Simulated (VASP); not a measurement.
Input:

```
As2Se3
1.0
    4.53559     0.00000     0.00000
    0.00000    10.48049     0.00000
   -4.43717     0.00000    12.17416
As Se
8 12
Direct
  0.38035   0.19738   0.26337
  0.61965   0.80262   0.73663
  0.61965   0.69738   0.23663
  0.38035   0.30262   0.76337
  0.10885   0.32190   0.48494
  0.89115   0.67810   0.51506
  0.89115   0.82190   0.01506
  0.10885   0.17810   0.98494
  0.86891   0.12425   0.40090
  0.13109   0.87575   0.59910
  0.13109   0.62425   0.09910
  0.86891   0.37575   0.90090
  0.31430   0.40038   0.34418
  0.68570   0.59962   0.65582
  0.68570   0.90038   0.15582
  0.31430   0.09962   0.84418
  0.54863   0.29359   0.11957
  0.45137   0.70641   0.88043
  0.45137   0.79359   0.38043
  0.54863   0.20641   0.61957
```

All values below come from revPBE GGA, VASP's PBE PAW potentials (set 64) (plane waves; VASP 6.6.1). Settings: LREAL = Auto, 300 eV cut-off, 3×2×1 Γ-centred mesh, Gaussian smearing of 0.050 eV, potentials As Se.

Q: What does the run give for the energy per atom (σ→0), pressure, largest force?

A: 
- energy per atom (σ→0): -3.811 eV/atom
- pressure: 1.27 GPa
- largest force: 0.160 eV/Å

Only differences to runs with the same potentials and settings are physical.

The structure comes from a computed database's As2Se3 entry, a phase known from measurement. The cell was not relaxed at this level. The k-mesh is coarse (spacing up to 0.52 per Å, 2π included), so the numbers may not be converged in it.
